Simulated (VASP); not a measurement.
VASP runs on Ag4SrSb2 (space group R-3m) share one base input (PBEsol GGA, plane waves, VASP's PBE PAW potentials (set 64)) and change the settings named in each case.

### KPOINTS
```
Automatic mesh
0
Gamma
4 4 4
0 0 0
```

**INCAR**
```
! general
SYSTEM =Sr(Ag2Sb)2
PREC   =Accurate
ENCUT  =300
LREAL  =.FALSE.
LASPH  =.TRUE.

! electronic loop
EDIFF  =1E-6
NELM   =100
ALGO   =Normal
LMAXMIX=4

! smearing
ISMEAR =0
SIGMA  =0.1

! functional
GGA    =PS

! ions
ISIF   =2

! output
LWAVE  =.FALSE.
LCHARG =.FALSE.
```

### POSCAR
```
Sr(Ag2Sb)2
8.8737320
  0.2677109248   0.1545629280   0.9510211713
 -0.2677109248   0.1545629280   0.9510211713
  0.0000000000  -0.3091259686   0.9510211713
Sr Ag Sb
1 4 2
Direct
  0.0000000000   0.0000000000   0.0000000000
  0.8571170000   0.8571170000   0.8571170000
  0.1428830000   0.1428830000   0.1428830000
  0.5641830000   0.5641830000   0.5641830000
  0.4358170000   0.4358170000   0.4358170000
  0.7452970000   0.7452970000   0.7452970000
  0.2547030000   0.2547030000   0.2547030000
```

POTCAR, in this order: Sr_sv Ag Sb (PBE.64 set). Program: vasp_std.

The input is changed, and against the base run the pressure decreases by 0.02 GPa; the largest force rises by 0.006 eV/Å. Which change was made?
A. GGA_COMPAT = .FALSE., LNONCOLLINEAR = .TRUE., LSORBIT = .TRUE., MAGMOM = 0.0 0.0 0.0 0.0 0.0 0.0 0.0 0.0 0.0 0.0 0.0 0.0 0.0 0.0 0.0 0.0 0.0 0.0 0.0 0.0 0.0, program vasp_ncl
B. KPOINTS 1×1×1 Γ-centred mesh
C. GGA removed, POTCAR Sr_sv Ag Sb (LDA.64 set)

A, GGA_COMPAT = .FALSE., LNONCOLLINEAR = .TRUE., LSORBIT = .TRUE., MAGMOM = 0.0 0.0 0.0 0.0 0.0 0.0 0.0 0.0 0.0 0.0 0.0 0.0 0.0 0.0 0.0 0.0 0.0 0.0 0.0 0.0 0.0, program vasp_ncl

At this cut-off the stress carries a Pulay error, which pulls relaxed volumes low.

The structure comes from a computed database's Ag4SrSb2 entry (R-3m); how it stands against other phases isn't given here. The cell was not relaxed at this level, forces remain on its atoms, and it may have been scaled.
